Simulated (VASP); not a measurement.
VASP ran on this input.

File POSCAR:
```
TlBr
1
    4.0457278653    -0.0000000000    -0.0000000000
    0.0000000000     4.0457278653     0.0000000000
   -0.0000000000     0.0000000000     4.0457278653
Tl Br
1 1
Direct
  0.0000000000   0.0000000000   0.0000000000
  0.5000000000   0.5000000000   0.5370761467
```

**INCAR**
```
# general
SYSTEM =TlBr
PREC   =Accurate
ENCUT  =480
LREAL  =.False.
LASPH  =.True.

# electronic loop
EDIFF  =1E-7
NELM   =100
ALGO   =Normal
LMAXMIX=4

# smearing
ISMEAR =0
SIGMA  =0.05

# functional
GGA    =PE

# ions
ISIF   =2

# output
LWAVE  =.False.
LCHARG =.False.
```

**KPOINTS**
```
Automatic mesh
0
Gamma
6 6 6
0 0 0
```

POTCAR, in this order: Tl_d Br (PBE.64 set). Program: vasp_std.

Task: Translate this PBE calculation to the unnamed code.

Result: One equivalent input (not run):
Unnamed-code input:
```yaml
crystal:
  lattice:
    - [4.0457279, 0.0000000, 0.0000000]
    - [0.0000000, 4.0457279, 0.0000000]
    - [0.0000000, 0.0000000, 4.0457279]
  atoms:
    - { symbol: Tl, position: [0.0000000, 0.0000000, 0.0000000] }
    - { symbol: Br, position: [0.5000000, 0.5000000, 0.5370761] }
kpoints:
  mp_grid: { grid: [6, 6, 6] }
hamiltonian:
  xc: pbe
  pseudopotentials: { kind: paw }
scf:
  occupations: { method: gaussian, width: 0.05 }
  max_iter: 100
output: { forces: true, stress: true, eigenvalues: true }
```
Limits of the translation: each code has its own PAW files, so the cut-off isn't converted (ENCUT is set for VASP's; basis.ecutwfc is left out, and the unnamed code then takes the one that its files recommend); the unnamed code stops its SCF on the density residual and VASP on the energy change (EDIFF).

The compound is TlBr in the CsCl type structure. This cell was strained or had an atom moved on purpose.
